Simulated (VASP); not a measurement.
A convergence study with VASP on MnSb (NiAs type): one setting is varied, all else stays as given below, so the limit is that of these other settings. ε∞ is the independent-particle value.

```
CELL_PARAMETERS angstrom
      2.06500    -3.57668     0.00000
      2.06500     3.57668     0.00000
      0.00000     0.00000     5.79000
ATOMIC_POSITIONS crystal
  Mn 0.00000 0.00000 0.50000
  Mn 0.00000 0.00000 0.00000
  Sb 0.33333 0.66667 0.25000
  Sb 0.66667 0.33333 0.75000
```
Starting moments (μB, in the order of the record's atoms Mn Mn Sb Sb): 3.6 3.6 0.0 0.0.

Method: PBE GGA, VASP's PBE PAW potentials (set 64) (plane waves; VASP). The tightest run used: 550 eV cut-off, 8×8×5 Γ-centred mesh, first-order Methfessel-Paxton smearing of 0.10 eV, potentials Mn_pv Sb.

The moments were started parallel, and other spin orders were not tried in this run.

Q: The settings run are NBANDS = 19; NBANDS = 20; NBANDS = 22; NBANDS = 26; NBANDS = 34; NBANDS = 50; NBANDS = 82; NBANDS = 146. From which on does the energy per atom stay within 0.002 eV/atom of the tightest run?

A: From NBANDS = 22 on: it is off by 0.0003 there and by no more than 0.002 in any finer run, while NBANDS = 20 is off by 0.2611.
```
setting       E (eV/atom)  moment (μB)  bands  difference judged (eV/atom)
------------  -----------  -----------  -----  ---------------------------
NBANDS = 19       -6.1583        1.743     19                       0.4212
NBANDS = 20       -6.3185        3.942     20                       0.2611
NBANDS = 22       -6.5792        6.682     22                       0.0003
NBANDS = 26       -6.5795        6.705     26                       0.0000
NBANDS = 34       -6.5795        6.705     34                       0.0000
NBANDS = 50       -6.5795        6.705     50                       0.0000
NBANDS = 82       -6.5795        6.705     82                       0.0000
NBANDS = 146      -6.5795        6.705    146                       0.0000
```

VASP warned of too few bands at NBANDS = 19; NBANDS = 20; NBANDS = 22.

Left out are rungs that failed or repeat a setting and relaxations that didn't move; long series are thinned to 24 rows.

The compound is MnSb in the NiAs type structure. The cell was not relaxed at this level. VASP warned that the highest band is occupied, so more bands are needed.
